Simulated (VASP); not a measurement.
# Ag (Silver) with and without spin-orbit coupling

What does spin-orbit coupling change in Ag (Silver), and what does it cost? All runs use PBE. Left out of this account: 1 further run (self-consistent run: a reference on another mesh). The start is a cell from a database of measured crystal structures.

Program: VASP 6.6.1. Level of theory: PBE; plane waves and PAW (Ag), in the first sound run; inputs show where later runs differ. Results are calculated unless marked as measured.

## Step 1: Starting point

The structure is cubic, space group Fm-3m (No. 225). The conventional cell has a = 4.085 Å, b = 4.085 Å, c = 4.085 Å, α = 90.00°, β = 90.00°, γ = 90.00°. Ag has 12 Ag at 2.89 Å nearest.

## Step 2: Bands along the symmetry lines (PBE)

The mesh alone shows little of the dispersion and can miss band extrema, so KPOINTS_OPT adds a path through the symmetry points after the self-consistent cycle. PBE, the usual starting point, adds the gradient of the density.

The input, INCAR:

```
SYSTEM = Ag
PREC = Accurate
ENCUT = 400
EDIFF = 1E-06
NELM = 100
ISMEAR = -1
SIGMA = 0.05
LREAL = .FALSE.
ALGO = Normal
GGA = PE
NBANDS = 16
LASPH = .TRUE.
LORBIT = 11
LWAVE = .FALSE.
LCHARG = .FALSE.
KPAR = 2
```

The input, POSCAR:

```
Ag
1.0
    0.0000000000      2.0427500000      2.0427500000
    2.0427500000      0.0000000000      2.0427500000
    2.0427500000      2.0427500000      0.0000000000
Ag
1
Direct
    0.0000000000      0.0000000000      0.0000000000
```

The input, KPOINTS:

```
Automatic mesh
0
Gamma
14 14 14
0 0 0
```

The input, KPOINTS_OPT:

```
Line mode
16
Line-mode
Reciprocal
  0.00000000   0.00000000   0.00000000 GAMMA
  0.50000000   0.00000000   0.50000000 X

  0.50000000   0.00000000   0.50000000 X
  0.50000000   0.25000000   0.75000000 W

  0.50000000   0.25000000   0.75000000 W
  0.37500000   0.37500000   0.75000000 K

  0.37500000   0.37500000   0.75000000 K
  0.00000000   0.00000000   0.00000000 GAMMA

  0.00000000   0.00000000   0.00000000 GAMMA
  0.50000000   0.50000000   0.50000000 L

  0.50000000   0.50000000   0.50000000 L
  0.62500000   0.25000000   0.62500000 U

  0.62500000   0.25000000   0.62500000 U
  0.50000000   0.25000000   0.75000000 W

  0.50000000   0.25000000   0.75000000 W
  0.50000000   0.50000000   0.50000000 L

  0.50000000   0.50000000   0.50000000 L
  0.37500000   0.37500000   0.75000000 K

  0.62500000   0.25000000   0.62500000 U
  0.50000000   0.00000000   0.50000000 X
```

The projector-augmented-wave data sets are Ag (PBE family, release 64).

The run is started by

```console
$ mpirun -np 2 vasp_std
```

The log of the run:

```text
[banner, memory and clock lines left out]
running    2 mpi-ranks, on    1 nodes
 distrk:  each k-point on    1 cores,    2 groups
 distr:  one band on    1 cores,    1 groups

 POSCAR found type information on POSCAR Ag
 POSCAR found :  1 types and       1 ions
 LDA part: xc-table for (Slater+PW92), standard interpolation
 POSCAR, INCAR and KPOINTS ok, starting setup
 FFT: planning ... GRIDC
 FFT: planning ... GRID_SOFT
 FFT: planning ... GRID
 WAVECAR not read
 entering main loop
       N       E                     dE             d eps       ncg     rms          rms(c)
DAV:   1     0.485642242021E+02    0.48564E+02   -0.42432E+03  3416   0.492E+02
DAV:   2    -0.208491295195E+01   -0.50649E+02   -0.47635E+02  4464   0.151E+02
DAV:   3    -0.296147625592E+01   -0.87656E+00   -0.87575E+00  3952   0.199E+01
DAV:   4    -0.296398234023E+01   -0.25061E-02   -0.25060E-02  4368   0.113E+00
DAV:   5    -0.296399800048E+01   -0.15660E-04   -0.15660E-04  3864   0.766E-02    0.524E+00
DAV:   6    -0.271900670163E+01    0.24499E+00   -0.83025E-01  4912   0.653E+00    0.336E+00
DAV:   7    -0.271055451370E+01    0.84522E-02   -0.10228E-02  4816   0.749E-01    0.190E+00
DAV:   8    -0.270760262577E+01    0.29519E-02   -0.62012E-04  4784   0.145E-01    0.119E-01
DAV:   9    -0.270760716678E+01   -0.45410E-05   -0.65344E-06  4128   0.157E-02    0.516E-02
DAV:  10    -0.270761063711E+01   -0.34703E-05   -0.31542E-06  4120   0.129E-02    0.241E-03
DAV:  11    -0.270761052742E+01    0.10970E-06   -0.50141E-08  2752   0.139E-03
   1 F= -.27076105E+01 E0= -.27064811E+01  d E =-.225889E-02
 Start KPOINTS_OPT (optional k-point list driver)
k-point batch [1-104\160]
       N       E                     dE             ncg
DAV:   1     0.955371259317E+04   -0.26429E+05     3384
DAV:   2     0.456474957846E+04   -0.49890E+04     4408
DAV:   3     0.448195360053E+04   -0.82796E+02     4136
DAV:   4     0.448171803371E+04   -0.23557E+00     4224
DAV:   5     0.448171657466E+04   -0.14591E-02     4240
DAV:   6     0.448171656428E+04   -0.10379E-04     3896
DAV:   7     0.448171656411E+04   -0.16900E-06     3424
k-point batch [105-160\160]
       N       E                     dE             ncg
DAV:   1     0.203322249998E+05   -0.19811E+05     1792
DAV:   2     0.175061136712E+05   -0.28261E+04     2400
DAV:   3     0.174566191622E+05   -0.49495E+02     2288
DAV:   4     0.174564874088E+05   -0.13175E+00     2352
DAV:   5     0.174564866231E+05   -0.78575E-03     2288
DAV:   6     0.174564866173E+05   -0.57430E-05     2200
DAV:   7     0.174564866172E+05   -0.91084E-07     1832
```

Run time: 11 s. Hardware: 2 MPI ranks of Intel Xeon 6975P-C (Granite Rapids), shared host; peak memory 0.28 GiB; 21 s of CPU time.

The logs omit lines about the potential files and the build; timing stands in the text.

Parts of OUTCAR (step 2):

```text
ion  position               nearest neighbor table
   1  0.000  0.000  0.000-

  LATTYP: Found a face centered cubic cell.
 ALAT       =     4.0855000000

 Subroutine GETGRP returns: Found 48 space group operations
 (whereof 48 operations were pure point group operations)

The static configuration has the point symmetry O_h .

 Found    104 irreducible k-points:

   k-points           NKPTS =    104   k-points in BZ     NKDIM =    104   number of bands    NBANDS=     16

   dimension x,y,z NGX =    20 NGY =   20 NGZ =   20
   dimension x,y,z NGXF=    40 NGYF=   40 NGZF=   40

   ENCUT  =  400.0 eV  29.40 Ry    5.42 a.u.   4.71  4.71  4.71*2*pi/ulx,y,z

   NELECT =      11.0000    total number of electrons

 k-points in reciprocal lattice and weights: Automatic mesh
   0.00000000  0.00000000  0.00000000       0.000
   0.07142857  0.00000000  0.00000000       0.003
   0.14285714  0.00000000  0.00000000       0.003
   0.21428571  0.00000000  0.00000000       0.003
   0.28571429  0.00000000  0.00000000       0.003
   0.35714286  0.00000000  0.00000000       0.003
   0.42857143  0.00000000  0.00000000       0.003
   0.50000000  0.00000000  0.00000000       0.001
   0.07142857  0.07142857  0.00000000       0.002
[...]
-0.28571429  0.42857143  0.21428571       0.009
  -0.28571429  0.50000000  0.21428571       0.004

 average (electrostatic) potential at core
       1 -70.7666

 E-fermi :   8.3646

 k-point     1 :       0.0000    0.0000    0.0000
  band No.  band energies     occupation
    ...
      2       3.6239      2.00000
      3       3.6239      2.00000
      4       3.6239      2.00000
      5       4.6581      2.00000
      6       4.6581      2.00000
      7      24.4578      0.00000
      8      28.0365      0.00000
      9      28.0365      0.00000
     10      28.0365      0.00000
     11      32.8421      0.00000
    ...

 k-point     2 :       0.0714    0.0000    0.0000
  band No.  band energies     occupation
    ...
      2       3.5881      2.00000
      3       3.6677      2.00000
      4       3.6677      2.00000
      5       4.6418      2.00000
      6       4.6418      2.00000
      7      24.4743      0.00000
      8      26.7724      0.00000
      9      28.1018      0.00000
     10      28.1018      0.00000
     11      32.7689      0.00000
    ...

 k-point     3 :       0.1429    0.0000    0.0000
  band No.  band energies     occupation
    ...
      2       3.5244      2.00000
      3       3.7684      2.00000
      4       3.7684      2.00000
      5       4.6233      2.00000
      6       4.6233      2.00000
      7      23.5141      0.00000
      8      25.4338      0.00000
      9      28.2330      0.00000
     10      28.2330      0.00000
     11      31.6381      0.00000
    ...

  Total        0.4454332      0.4454332      0.4454332     -0.0000000     -0.0000000      0.0000000
  in kB       41.8617627     41.8617627     41.8617627     -0.0000000     -0.0000000      0.0000000
  external PRESSURE =      41.8617627 kB  Pullay stress =       0.0000000 kB

  energy-cutoff  :      400.00
  volume of cell :       17.05
      direct lattice vectors                 reciprocal lattice vectors
     0.000000000  2.042750000  2.042750000    -0.244768082  0.244768082  0.244768082
     2.042750000  0.000000000  2.042750000     0.244768082 -0.244768082  0.244768082
     2.042750000  2.042750000  0.000000000     0.244768082  0.244768082 -0.244768082

 POSITION                                       TOTAL-FORCE (eV/Angst)
 -----------------------------------------------------------------------------------
      0.00000      0.00000      0.00000         0.000000      0.000000      0.000000
 -----------------------------------------------------------------------------------
    total drift:                                0.000000     -0.000000      0.000000

  FREE ENERGIE OF THE ION-ELECTRON SYSTEM (eV)
  ---------------------------------------------------
  free  energy   TOTEN  =        -2.7076105274 eV

  energy  without entropy=       -2.7053516410  energy(sigma->0) =       -2.70648108

 total charge
# of ion       s       p       d       tot
------------------------------------------
    1        0.421   0.300   9.158   9.879

[... 3 further parts left out ...]
```

This run has no spin polarisation. Its electron count is odd, so without a moment it is a metal by construction. Spin-orbit coupling is off here; it would split degenerate levels. At this level the cell is under a pressure of 4.2 GPa, so at these settings it is away from equilibrium.

Numbers from this step:

```
SCF cycles              : 11
electrons               : 11
bands                   : 16
irreducible k-points    : 104
symmetry operations     : 48
free energy (TOTEN)     : -2.708 eV
energy at zero smearing : -2.706 eV
Fermi energy            : 8.365 eV
pressure                : 4.186 GPa
metallic                : yes
```

Electronic bands along the path, in eV, zero at the Fermi level; # counts the bands kept:

```
          point     #2     #3     #4     #5     #6     #7
              Γ  -4.74  -4.74  -4.74  -3.71  -3.71  16.09
0.47 of the way  -5.46  -3.97  -3.97  -3.90  -3.38  15.18
              X  -6.24  -2.94  -2.70  -2.70   1.67   6.81
0.47 of the way  -5.97  -3.56  -3.23  -2.70   2.99   6.87
              W  -5.01  -5.01  -3.70  -2.70   6.03   6.03
0.47 of the way  -5.43  -4.43  -3.60  -2.80   4.86   5.73
              K  -5.52  -4.02  -3.49  -2.99   4.36   5.32
0.47 of the way  -5.15  -4.57  -4.11  -4.02  -2.11  11.23
              Γ  -4.74  -4.74  -4.74  -3.71  -3.71  16.09
0.53 of the way  -4.55  -4.55  -4.32  -3.53  -3.53  10.57
              L  -4.76  -4.76  -2.91  -2.91  -0.33   3.67
0.47 of the way  -5.03  -4.35  -4.00  -2.97   1.61   3.87
              U  -5.52  -4.02  -3.49  -2.99   4.36   5.32
0.53 of the way  -5.43  -4.43  -3.60  -2.80   4.86   5.73
              W  -5.01  -5.01  -3.70  -2.70   6.03   6.03
0.53 of the way  -5.15  -4.21  -4.21  -2.98   2.09   3.96
              L  -4.76  -4.76  -2.91  -2.91  -0.33   3.67
0.47 of the way  -5.03  -4.35  -4.00  -2.97   1.61   3.87
              K  -5.52  -4.02  -3.49  -2.99   4.36   5.32
      jump to U  -5.52  -4.02  -3.49  -2.99   4.36   5.32
0.47 of the way  -6.03  -3.23  -3.13  -2.79   2.60   6.84
              X  -6.24  -2.94  -2.70  -2.70   1.67   6.81
```

The electronic bands as a text plot (rows in eV, shown from -7.7 to 3.7 only):

```
    3.4 |                                               *   * *
    3.0 |                 *                  *
    2.5 |          *                                           *
    2.0 |         *                                  *     *
    1.5 |        *                          *                   *
    1.1 |                                             *
    0.6 |       *          *               *              *
    0.1 |                                              * *
   -0.4 |                   *            **             *
   -0.8 |
   -1.3 |      *
   -1.8 |                               *
   -2.3 |                    *
   -2.7 |     * *********                ***    ***** *****   ***
   -3.2 |    **** **     **   **       **  *****     * * * *****
   -3.7 |******     *********   *******       ******* *   * ***
   -4.1 |  **       *   ** *****      *     *****    *     ***
   -4.6 |***         ***  ******************     *  * *****
   -5.1 | ***        **  ********          ***   *** **   ***
   -5.6 |    **     ******** *               *********      ***
   -6.0 |   *********   *     *       ***  ** ***     ** *** ****
   -6.5 |       ***            *     *   **             *       *
   -7.0 |  *                        *
   -7.5 |**                     ****
         Γ       X    W  K        Γ      L     U  W     L   K|U X
```

There is no gap at this level.

## Step 3: Bands along the symmetry lines (PBE + SOC)

This step: PBE, spin-orbit coupling; plane waves and PAW (Ag) (VASP 6.6.1).

Levels along the symmetry lines show where the bands peak and cross; KPOINTS_OPT computes them in the converged potential. Spin-orbit coupling needs spinors and the noncollinear program, where each band holds one electron.

Changes to INCAR since step 2:

```diff
@@ -10,4 +10,9 @@
 GGA = PE
-NBANDS = 16
+LNONCOLLINEAR = .TRUE.
+MAGMOM = 0 0 0
+NBANDS = 22
+GGA_COMPAT = .FALSE.
 LASPH = .TRUE.
+LSORBIT = .TRUE.
+LMAXMIX = 4
 LORBIT = 11
```

POSCAR is that of step 2.

KPOINTS is that of step 2.

KPOINTS_OPT is that of step 2.

The run is started by

```console
$ mpirun -np 2 vasp_ncl
```

The log of the run:

```text
[... set-up lines as in an earlier step ...]
 entering main loop
       N       E                     dE             d eps       ncg     rms          rms(c)
DAV:   1     0.573834207820E+02    0.57383E+02   -0.47087E+03  4728   0.787E+02
DAV:   2    -0.171081600312E+01   -0.59094E+02   -0.55243E+02  5272   0.214E+02
DAV:   3    -0.298942482495E+01   -0.12786E+01   -0.12750E+01  5292   0.335E+01
DAV:   4    -0.299412956071E+01   -0.47047E-02   -0.47045E-02  5050   0.210E+00
DAV:   5    -0.299417749479E+01   -0.47934E-04   -0.47933E-04  5248   0.206E-01    0.535E+00
DAV:   6    -0.274621088241E+01    0.24797E+00   -0.45122E-01  4894   0.959E+00    0.343E+00
DAV:   7    -0.273771076432E+01    0.85001E-02   -0.71771E-03  5298   0.107E+00    0.194E+00
DAV:   8    -0.273473106780E+01    0.29797E-02   -0.60766E-04  5012   0.220E-01    0.356E-01
DAV:   9    -0.273474096539E+01   -0.98976E-05   -0.76073E-06  5246   0.226E-02    0.489E-02
DAV:  10    -0.273474726464E+01   -0.62993E-05   -0.16970E-06  5046   0.156E-02    0.307E-02
DAV:  11    -0.273474938680E+01   -0.21222E-05   -0.13304E-06  4828   0.118E-02    0.116E-03
DAV:  12    -0.273474933674E+01    0.50062E-07   -0.12306E-08  2642   0.105E-03
   1 F= -.27347493E+01 E0= -.27336359E+01  d E =-.222695E-02  mag=    -0.0000     0.0000     0.0000
 Start KPOINTS_OPT (optional k-point list driver)
k-point batch [1-104\160]
       N       E                     dE             ncg
DAV:   1     0.111598220303E+05   -0.24142E+05     4656
DAV:   2     0.508267946494E+04   -0.60771E+04     5272
DAV:   3     0.495599696988E+04   -0.12668E+03     5306
DAV:   4     0.495546184206E+04   -0.53513E+00     5182
DAV:   5     0.495545538048E+04   -0.64616E-02     5272
DAV:   6     0.495545527927E+04   -0.10120E-03     5202
DAV:   7     0.495545527767E+04   -0.16065E-05     4162
DAV:   8     0.495545527751E+04   -0.15652E-06     3618
k-point batch [105-160\160]
       N       E                     dE             ncg
DAV:   1     0.198719931578E+05   -0.19494E+05     2568
DAV:   2     0.167252111588E+05   -0.31468E+04     2842
DAV:   3     0.166564881761E+05   -0.68723E+02     2750
DAV:   4     0.166561975294E+05   -0.29065E+00     2734
DAV:   5     0.166561939740E+05   -0.35554E-02     2830
DAV:   6     0.166561939171E+05   -0.56837E-04     2716
DAV:   7     0.166561939162E+05   -0.91781E-06     2182
```

Run time: 51 s. Hardware: 2 MPI ranks; peak memory 0.39 GiB.

Parts of OUTCAR (step 3):

```text
The static configuration has the point symmetry O_h .

 Found    104 irreducible k-points:

   k-points           NKPTS =    104   k-points in BZ     NKDIM =    104   number of bands    NBANDS=     22

   NELECT =      11.0000    total number of electrons

 E-fermi :   8.3644

 k-point     1 :       0.0000    0.0000    0.0000
  band No.  band energies     occupation
    ...
      8       3.8351      1.00000
      9       4.7160      1.00000
     10       4.7160      1.00000
     11       4.7160      1.00000
     12       4.7160      1.00000
     13      24.4578      0.00000
     14      24.4578      0.00000
     15      27.7656      0.00000
     16      27.7656      0.00000
     17      28.1546      0.00000
    ...

 k-point     2 :       0.0714    0.0000    0.0000
  band No.  band energies     occupation
    ...
      8       3.8577      1.00000
      9       4.6876      1.00000
     10       4.6876      1.00000
     11       4.7149      1.00000
     12       4.7149      1.00000
     13      24.4736      0.00000
     14      24.4736      0.00000
     15      26.7369      0.00000
     16      26.7369      0.00000
     17      27.9846      0.00000
    ...

  Total        0.4322211      0.4322211      0.4322211      0.0000000      0.0000000     -0.0000000
  in kB       40.6200918     40.6200918     40.6200918      0.0000000      0.0000000     -0.0000000
  external PRESSURE =      40.6200918 kB  Pullay stress =       0.0000000 kB

 POSITION                                       TOTAL-FORCE (eV/Angst)
 -----------------------------------------------------------------------------------
      0.00000      0.00000      0.00000         0.000000     -0.000000      0.000000
 -----------------------------------------------------------------------------------
    total drift:                                0.000000     -0.000000      0.000000

  FREE ENERGIE OF THE ION-ELECTRON SYSTEM (eV)
  ---------------------------------------------------
  free  energy   TOTEN  =        -2.7347493367 eV

  energy  without entropy=       -2.7325223862  energy(sigma->0) =       -2.73363586

 Spin-Orbit-Coupling matrix elements
 Ion:    1  E_soc:     -0.0543077

 total charge
# of ion       s       p       d       tot
------------------------------------------
    1        0.421   0.301   9.156   9.878

 magnetization (x)
# of ion       s       p       d       tot
------------------------------------------
    1       -0.000   0.000   0.000   0.000

 magnetization (y)
# of ion       s       p       d       tot
------------------------------------------
    1        0.000   0.000   0.000   0.000

 magnetization (z)
# of ion       s       p       d       tot
------------------------------------------
    1       -0.000  -0.000   0.000  -0.000

[... 7 parts as in an earlier step ...]

[... 5 further parts left out ...]
```

At this level the cell is under a pressure of 4.1 GPa, so at these settings it is away from equilibrium.

This step gave:

| Quantity | Value |
| --- | --- |
| SCF cycles | 12 |
| bands | 22 |
| free energy (TOTEN) | -2.735 eV |
| energy at zero smearing | -2.734 eV |
| Fermi energy | 8.364 eV |
| pressure | 4.062 GPa |

On-site spin-orbit energy by atom:

| atom | on-site spin-orbit energy (eV) |
| --- | --- |
| Ag1 | -0.0543 |

Electronic bands along the path, in eV, zero at the Fermi level; # counts the bands kept:

```csv
point,#5,#6,#7,#8,#9,#10,#11,#12
Γ,-4.92,-4.92,-4.53,-4.53,-3.65,-3.65,-3.65,-3.65
0.47 of the way,-4.26,-4.26,-3.89,-3.89,-3.73,-3.73,-3.32,-3.32
X,-3.01,-3.01,-2.83,-2.83,-2.50,-2.50,1.66,1.66
0.47 of the way,-3.60,-3.60,-3.21,-3.21,-2.66,-2.66,2.98,2.98
W,-4.93,-4.93,-3.66,-3.66,-2.69,-2.69,5.85,5.85
0.47 of the way,-4.45,-4.45,-3.57,-3.57,-2.78,-2.78,4.83,4.83
K,-4.04,-4.04,-3.49,-3.49,-2.94,-2.94,4.34,4.34
0.47 of the way,-4.65,-4.65,-4.11,-4.11,-3.91,-3.91,-2.10,-2.10
Γ,-4.92,-4.92,-4.53,-4.53,-3.65,-3.65,-3.65,-3.65
0.53 of the way,-4.39,-4.39,-4.34,-4.34,-3.59,-3.59,-3.38,-3.38
L,-4.58,-4.58,-3.01,-3.01,-2.79,-2.79,-0.34,-0.34
0.47 of the way,-4.36,-4.36,-3.95,-3.95,-2.95,-2.95,1.61,1.61
U,-4.04,-4.04,-3.49,-3.49,-2.94,-2.94,4.34,4.34
0.53 of the way,-4.45,-4.45,-3.57,-3.57,-2.78,-2.78,4.83,4.83
W,-4.93,-4.93,-3.66,-3.66,-2.69,-2.69,5.85,5.85
0.53 of the way,-4.35,-4.35,-4.04,-4.04,-2.96,-2.96,2.09,2.09
L,-4.58,-4.58,-3.01,-3.01,-2.79,-2.79,-0.34,-0.34
0.47 of the way,-4.36,-4.36,-3.95,-3.95,-2.95,-2.95,1.61,1.61
K,-4.04,-4.04,-3.49,-3.49,-2.94,-2.94,4.34,4.34
jump to U,-4.04,-4.04,-3.49,-3.49,-2.94,-2.94,4.34,4.34
0.47 of the way,-3.31,-3.31,-3.12,-3.12,-2.70,-2.70,2.58,2.58
X,-3.01,-3.01,-2.83,-2.83,-2.50,-2.50,1.66,1.66
```

There is no gap at this level. Without the coupling there was no gap either. The run took 4.5 times the core time, with 22 spinor bands against 16.

(Continued in part 2 of 3.)

[Lines on the potential files, build, host, timing and source positions are cut from VASP's logs without a mark.]

[Logs are printed without paths, hosts, clocks, repeated set-up lines and the standing remarks that a program may print on its own settings, such as how far it seeks lower states.]

[Hosts, paths, dates, database ids (printed as entryN), source tags and the programs' standing remarks are cut or masked in the printed files.]

[A measured line is paired with the nearest computed mode of its activity, which favours agreement.]

[In band tables of VASP the shares of atoms and orbitals are scaled to a sum of 1 inside the atoms' spheres.]
